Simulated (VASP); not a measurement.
# LuSe (Immm) in VASP: a series of runs, part 2 of 2

VASP 6.6.1. The steps go on from the part before.

### Step 3. Single point, PBEsol

This run uses another cell than the first one, of 20.72 Å³/atom.

File INCAR:

```
SYSTEM = LuSe
PREC = Accurate
ENCUT = 520
EDIFF = 1E-6
ISMEAR = 0
SIGMA = 0.15
LREAL = .False.
LASPH = .True.
NELM = 80
ALGO = Normal
ISIF = 2
LWAVE = .False.
LCHARG = .False.
GGA = PS
NBANDS = 22
```

File KPOINTS:

```
regular mesh
0
Gamma
  14 14 14
  0 0 0
```

File POSCAR:

```
LuSe
1.0
   -0.1943043578      2.7388587115      2.7757765395
    2.7388587115     -0.1943043578      2.7757765395
    2.5445543538      2.5445543538      0.0000000000
Lu Se
1 1
Direct
    0.5000000000      0.5000000000      0.5000000000
    0.0000000000      0.0000000000      0.0000000000
```

Potentials or basis: VASP PAW PBE potentials, release 64 (Lu, Se).

Started as:

```console
$ cat potpaw_PBE.64/Lu/POTCAR potpaw_PBE.64/Se/POTCAR > POTCAR
$ mpirun -np 1 vasp_std > vasp.out
```

OUTCAR:

```text
SYSTEM = LuSe
   PREC = Accurate
   ENCUT = 520
   EDIFF = 1E-6
   ISMEAR = 0
   LREAL = .False.
   LASPH = .True.
   NELM = 80
   ISIF = 2
   GGA = PS

 ion  position               nearest neighbor table
   1  0.500  0.500  0.500-   2 2.75   2 2.75   2 2.75   2 2.75   2 2.78   2 2.78
   2  0.000  0.000  0.000-   1 2.75   1 2.75   1 2.75   1 2.75   1 2.78   1 2.78

  LATTYP: Found a body centered orthorhombic cell.
 ALAT       =     3.5985432773
 B/A-ratio  =     1.1527217192
 C/A-ratio  =     1.5427223327

  Lattice vectors:

 A1 = (   0.1943043578,  -2.7388587115,  -2.7757765395)
 A2 = (  -0.1943043577,   2.7388587116,  -2.7757765395)
 A3 = (   2.7388587115,  -0.1943043578,   2.7757765395)

Analysis of symmetry for initial positions (statically):
=====================================================================
 Subroutine PRICEL returns:
 Original cell was already a primitive cell.

 Routine SETGRP: Setting up the symmetry group for a
 body centered orthorhombic supercell.

 Subroutine GETGRP returns: Found  8 space group operations
 (whereof  8 operations were pure point group operations)
 out of a pool of  8 trial point group operations.

The static configuration has the point symmetry D_2h.

Analysis of symmetry for dynamics (positions and initial velocities):
=====================================================================
 Subroutine PRICEL returns:
 Original cell was already a primitive cell.

 Routine SETGRP: Setting up the symmetry group for a
 body centered orthorhombic supercell.

 Subroutine GETGRP returns: Found  8 space group operations
 (whereof  8 operations were pure point group operations)
 out of a pool of  8 trial point group operations.

The dynamic configuration has the point symmetry D_2h.

 Subroutine INISYM returns: Found  8 space group operations
 (whereof  8 operations are pure point group operations),
 and found     1 'primitive' translations

----------------------------------------------------------------------------------------

                                     Primitive cell

[... 110 lines left out ...]
     AMIX_MAG =   1.60;   BMIX_MAG =  1.00
  volume/ion in A,a.u.               =      20.72       139.81
  Fermi-wavevector in a.u.,A,eV,Ry     =   1.486191  2.808493 30.052048  2.208763
  Thomas-Fermi vector in A             =   2.599508
   LORBIT       =      0    0 simple, 1 ext, 2 COOP (PROOUT), +10 PAW based schemes
   GGA     = PS    functional components
   LHFCALC =     F    Hartree Fock is set to
   AEXX    =    0.0000 exact exchange contribution
   IVDW    =     0    specifies the selected vdW correction
   LEPSILON=     F    determine dielectric tensor
   LRPA    =     F    only Hartree local field effects (RPA)
 non-spin polarized calculation
 Gauss-broadening in eV      SIGMA  =   0.15
  energy-cutoff  :      520.00
  volume of cell :       41.43
 maximum number of plane-waves:      1136
 NGX is ok and might be reduce to    30
   NGX = 15   NGY = 15   NGZ = 13

 number of electron      30.9999997 magnetization

 Free energy of the ion-electron system (eV)
  ---------------------------------------------------
  ext. energy  EPLUGINS =         0.00000000
  ---------------------------------------------------
  free energy    TOTEN  =       -11.97298930 eV

  energy without entropy =      -11.96377663  energy(sigma->0) =      -11.96838296

 E-fermi :   5.9400     XC(G=0): -11.4821

 val. band max:        5.9305318838   @ k =   0.3571  -0.0000   0.1429
 cond. band min:       5.9529696799   @ k =  -0.1429   0.1429   0.3571
 fundamental gap:      0.0224377961
 Fermi energy:         5.9399770349

 k-point     1 :       0.0000    0.0000    0.0000
  band No.  band energies     occupation
      1     -51.1705      2.00000
      2     -21.8959      2.00000
      3     -21.8498      2.00000
      4     -21.7746      2.00000
      5      -9.9886      2.00000
      6      -0.1275      2.00000
[... 589 lines left out ...]
     21      11.4609      0.00000
     22      13.6462      0.00000

 [... further k-points ...]

------------------------ aborting loop because EDIFF is reached ----------------------------------------

  FORCE on cell =-STRESS in cart. coord.  units (eV):
  Direction    XX          YY          ZZ          XY          YZ          ZX
  --------------------------------------------------------------------------------------
  -------------------------------------------------------------------------------------
  Total        1.3873251      1.3873251      0.2171601      0.7071306     -0.0000000     -0.0000000
  in kB       53.6446476     53.6446476      8.3970780     27.3431019     -0.0000000     -0.0000000
  external PRESSURE =      38.5621244 kB  Pullay stress =       0.0000000 kB

 VOLUME and BASIS-vectors are now :
 -----------------------------------------------------------------------------
  energy-cutoff  :      520.00
  volume of cell :       41.43
      direct lattice vectors                 reciprocal lattice vectors
    -0.194304358  2.738858711  2.775776539    -0.170464440  0.170464440  0.180129774
     2.738858711 -0.194304358  2.775776539     0.170464440 -0.170464440  0.180129774
     2.544554354  2.544554354  0.000000000     0.196498062  0.196498062 -0.180129774

 POSITION                                       TOTAL-FORCE (eV/Angst)
 -----------------------------------------------------------------------------------
      2.54455      2.54455      2.77578         0.000000     -0.000000     -0.000000
      0.00000      0.00000      0.00000        -0.000000      0.000000      0.000000
 -----------------------------------------------------------------------------------
    total drift:                                0.000000     -0.000000      0.000000

  FREE ENERGIE OF THE ION-ELECTRON SYSTEM (eV)
  ---------------------------------------------------
  free  energy   TOTEN  =       -11.9729892968 eV

  energy  without entropy=      -11.9637766281  energy(sigma->0) =      -11.96838296
```

stdout:

```text
POSCAR found type information on POSCAR LuSe
 POSCAR found :  2 types and       2 ions
 scaLAPACK will be used
 -----------------------------------------------------------------------------
|                                                                             |
|                                                                             |
|     You enforced a specific xc type in the INCAR file but a different       |
|     I HOPE YOU KNOW WHAT YOU ARE DOING!                                     |
|                                                                             |
 -----------------------------------------------------------------------------

 LDA part: xc-table for (Slater+PW92), standard interpolation
 POSCAR, INCAR and KPOINTS ok, starting setup
 FFT: planning ... GRIDC
 FFT: planning ... GRID_SOFT
 FFT: planning ... GRID
 WAVECAR not read
 entering main loop
```

Wall time 2.6 min (1 thread of Intel Xeon 6975P-C (Granite Rapids), shared host); peak memory 0.51 GiB.

Results:

* Free energy: -11.9730 eV
* Pressure: 3.9 GPa
* Band gap on the k mesh: zero (an odd number of electrons rules out a gap without spin polarisation)

Caveat: the cell stands under pressure; the PAW data sets were made with another functional, which shifts forces and pressure a little; spin-orbit coupling is left out, which moves the levels of the heavy elements.

### Step 4. Single point, PBEsol

This run uses another cell than the first one, of 22.50 Å³/atom.

File INCAR:

```
PREC = Accurate
ENCUT = 520
EDIFF = 1E-6
ISMEAR = 0
SIGMA = 0.15
LREAL = False
LASPH = True
NELM = 100
ALGO = Normal
ISIF = 2
LWAVE = False
LCHARG = False
GGA = PS
NBANDS = 22
```

File KPOINTS:

```
regular mesh
0
Gamma
  14 14 14
```

File POSCAR:

```
LuSe
1.0
   -0.1294899756      2.8498897731      2.7757765395
    2.8498897731     -0.1294899756      2.7757765395
    2.7203997975      2.7203997975      0.0000000000
Lu Se
1 1
Direct
    0.5000000000      0.5000000000      0.5000000000
    0.0000000000      0.0000000000      0.0000000000
```

Started as:

```console
$ cat potpaw_PBE.64/Lu/POTCAR potpaw_PBE.64/Se/POTCAR > POTCAR
$ mpirun -np 1 vasp_std > vasp.out
```

Run time: 13 min. Hardware: 1 thread of Intel Xeon 8259CL, shared host; peak memory 0.55 GiB.

Results (log left out):

| Item | Value |
| --- | --- |
| Free energy | -11.9922 eV |
| Pressure | -3.5 GPa |
| Band gap on the k mesh | zero (an odd number of electrons rules out a gap without spin polarisation) |

Stress tensor (GPa, compression positive):
```
-4.94  0.93  0.00
 0.93 -4.94  0.00
 0.00  0.00 -0.63
```

Levels at points of the mesh, in eV from the Fermi level:
```tsv
k point	band 12	band 13	band 14	band 15	band 16	band 17	band 18	band 19	band 20	band 21
(0.00, 0.00, 0.00)	-6.08	-3.14	-2.91	-2.67	-0.65	-0.50	0.26	0.47	0.73	0.87
(0.50, 0.00, 0.00)	-6.09	-6.08	-5.00	-4.59	1.73	1.77	2.75	2.90	5.46	5.88
(0.50, 0.50, 0.00)	-6.08	-5.88	-4.44	-3.69	-2.27	0.96	2.07	3.63	3.66	4.00
(0.00, 0.00, 0.50)	-6.08	-6.08	-5.33	-5.04	1.38	2.35	2.54	3.36	4.74	5.78
(0.50, 0.00, 0.50)	-6.08	-5.99	-3.96	-3.95	-2.23	0.85	1.87	3.71	3.74	3.90
```

Caveat: the cell stands under tension; the PAW data sets were made with another functional, which shifts forces and pressure a little; spin-orbit coupling is left out, which moves the levels of the heavy elements.

### Step 5. Single point, PBEsol

This run uses another cell than the first one, of 22.53 Å³/atom.

File INCAR:

```
SYSTEM = LuSe
PREC = Accurate
ENCUT = 520
EDIFF = 1E-7
ISMEAR = 0
SIGMA = 0.15
LREAL = .FALSE.
LASPH = .TRUE.
NELM = 100
ALGO = Normal
ISIF = 2
LWAVE = .FALSE.
LCHARG = .FALSE.
GGA = PS
NBANDS = 22
```

File KPOINTS:

```
Automatic mesh
0
G
  14 14 14
  0 0 0
```

File POSCAR:

```
LuSe
1.0
   -0.0648143822      2.8498897731      2.7757765395
    2.8498897731     -0.0648143822      2.7757765395
    2.7850753909      2.7850753909      0.0000000000
Lu Se
1 1
Direct
    0.5000000000      0.5000000000      0.5000000000
    0.0000000000      0.0000000000      0.0000000000
```

Started as:

```console
$ cat potpaw_PBE.64/Lu/POTCAR potpaw_PBE.64/Se/POTCAR > POTCAR
$ mpirun -np 1 vasp_std > vasp.out
```

It took 13 min on 1 thread of Intel Xeon 8259CL, shared host; peak memory 0.55 GiB.

The run converged. Its results:

| Quantity | Value |
| --- | --- |
| Free energy | -11.9972 eV |
| Pressure | -3.7 GPa |
| Band gap on the k mesh | zero (an odd number of electrons rules out a gap without spin polarisation) |

Stress tensor (GPa, compression positive):
```
-5.26  0.27  0.00
 0.27 -5.26  0.00
 0.00  0.00 -0.63
```

Levels at points of the mesh, in eV from the Fermi level:
| k point | band 12 | band 13 | band 14 | band 15 | band 16 | band 17 | band 18 | band 19 | band 20 | band 21 |
| --- | --- | --- | --- | --- | --- | --- | --- | --- | --- | --- |
| (0.00, 0.00, 0.00) | -6.11 | -3.08 | -2.93 | -2.85 | -0.48 | -0.30 | -0.02 | 0.19 | 0.63 | 0.84 |
| (0.50, 0.00, 0.00) | -6.12 | -6.11 | -5.04 | -4.85 | 1.59 | 2.11 | 2.64 | 2.76 | 5.49 | 5.52 |
| (0.50, 0.50, 0.00) | -6.12 | -5.91 | -4.31 | -3.94 | -2.28 | 0.89 | 1.98 | 3.59 | 3.61 | 3.97 |
| (0.00, 0.00, 0.50) | -6.12 | -6.11 | -5.22 | -5.06 | 1.41 | 2.43 | 2.58 | 2.91 | 4.96 | 5.66 |
| (0.50, 0.00, 0.50) | -6.12 | -6.04 | -4.01 | -3.99 | -2.26 | 0.90 | 1.87 | 3.60 | 3.70 | 3.86 |

Caveat: the cell stands under tension; the PAW data sets were made with another functional, which shifts forces and pressure a little; spin-orbit coupling is left out, which moves the levels of the heavy elements.

### Step 6. The runs side by side

```tsv
cell	gap on the mesh (eV)	pressure (GPa)
a = 3.876, b = 3.876, c = 3.638 Å, angles 62.0, 62.0, 62.2°, 2 atoms	none	6.7
a = 3.904, b = 3.904, c = 3.599 Å, angles 62.6, 62.6, 64.2°, 2 atoms	none	3.9
a = 3.980, b = 3.980, c = 3.847 Å, angles 61.1, 61.1, 63.9°, 2 atoms	none	-3.5
a = 3.979, b = 3.979, c = 3.939 Å, angles 60.3, 60.3, 62.4°, 2 atoms	none	-3.7
```

Alike in all rows: task single point; level PBEsol; potentials or basis VASP PAW PBE potentials, release 64 (Lu, Se); no spin polarisation; k mesh 14 × 14 × 14; cutoff (eV) 520; smearing gaussian 0.15 eV.

Caveats: the PAW data sets were made with another functional, which shifts forces and pressure a little; spin-orbit coupling is left out, which moves the levels of the heavy elements; the cell stands under tension (at least some runs); the stress differs along the axes, from 1 to 9 GPa (at least some runs); the cell stands under pressure (at least some runs).

Total energies depend on the potentials used, so only differences within one code and one set of settings carry meaning.

The gap in the log of VASP goes by the Fermi energy; the results here count the filled bands.